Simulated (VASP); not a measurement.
Method: PBE GGA with D3 dispersion (Becke-Johnson damping), VASP's PBE PAW potentials (set 64) (plane waves; VASP 6.6.1).

A VASP calculation is set up with these files.

**INCAR**
```
ALGO=Normal
EDIFF=1E-6
ENCUT=400
GGA=PE
ISMEAR=0
IVDW=12
LASPH=T
LCHARG=F
LMAXMIX=4
LORBIT=11
LREAL=F
LVHAR=T
LWAVE=T
NELM=100
NELMIN=4
PREC=Normal
SIGMA=0.05
SYMPREC=1E-4
SYSTEM=MoSe2, 2 layers
```

**KPOINTS**
```
K-points
0
G
 12 12 1
0 0 0
```

File POSCAR:
```
MoSe2, 2 layers
3.2863010
  0.9999999797   0.0000000000   0.0000000000
 -0.4999999899   0.8660255136   0.0000000000
  0.0000000000   0.0000000000   7.8687423602
Mo Se
2 4
Cart
  0.5000004899   0.2886748825   2.9486904757
 -0.0000005000   0.5773506311   4.9200518846
 -0.0000005000   0.5773506311   3.4581398994
 -0.0000005000   0.5773506311   2.4393127339
  0.5000004899   0.2886748825   5.4294296264
  0.5000004899   0.2886748825   4.4106024609
```

POTCAR, in this order: Mo Se (PBE.64 set). Program: vasp_std. Read from the step before: WAVECAR.

The run wrote:

**OSZICAR**
```
       N       E                     dE             d eps       ncg     rms          rms(c)
DAV:   1    -0.398950444306E+02   -0.39895E+02   -0.64313E-04   922   0.357E-01    0.118E-02
DAV:   2    -0.398950422652E+02    0.21655E-05   -0.52338E-05  1156   0.364E-02    0.856E-03
DAV:   3    -0.398950408261E+02    0.14391E-05   -0.79123E-06   986   0.145E-02    0.995E-04
DAV:   4    -0.398950408518E+02   -0.25786E-07   -0.45196E-07   598   0.432E-03
   1 F= -.42328151E+02 E0= -.42328151E+02  d E =-.425599E-11
```

OUTCAR:
```
------------------------ aborting loop because EDIFF is reached ----------------------------------------
 Edisp (eV)   -2.43311
  FORCE on cell =-STRESS in cart. coord.  units (eV):
  Direction    XX          YY          ZZ          XY          YZ          ZX
  --------------------------------------------------------------------------------------
  Total      -0.53894    -0.53894    -0.48402     0.00000     0.00000     0.00000
  in kB      -3.57023    -3.57023    -3.20637     0.00000     0.00000     0.00000
  external pressure =       -3.45 kB  Pullay stress =        0.00 kB
  volume of cell :      241.86
      direct lattice vectors                 reciprocal lattice vectors
     3.286300933  0.000000000  0.000000000     0.304293496  0.175683906  0.000000000
    -1.643150467  2.846020511  0.000000000     0.000000000  0.351367812  0.000000000
     0.000000000  0.000000000 25.859055887     0.000000000  0.000000000  0.038671172
  FREE ENERGIE OF THE ION-ELECTRON SYSTEM (eV)
  ---------------------------------------------------
  free  energy   TOTEN  =       -42.3281507507 eV

  energy  without entropy=      -42.3281507507  energy(sigma->0) =      -42.32815075

 total charge

# of ion       s       p       d       tot
------------------------------------------
    1        0.390   0.526   4.374   5.291
    2        0.390   0.526   4.374   5.291
    3        1.481   2.323   0.063   3.867
    4        1.479   2.326   0.061   3.866
    5        1.479   2.326   0.061   3.866
    6        1.481   2.323   0.063   3.867
--------------------------------------------------
tot          6.699  10.351   8.997  26.047
```
(Selected blocks of OUTCAR.)

The cell is a sheet with vacuum, built from MoSe2 (2H layered). The stress is nearly the same across the vacuum as in the plane, so it is mostly Pulay stress from the finite plane-wave basis (the line "Pullay stress" only repeats an input), not a real strain of the sheet.
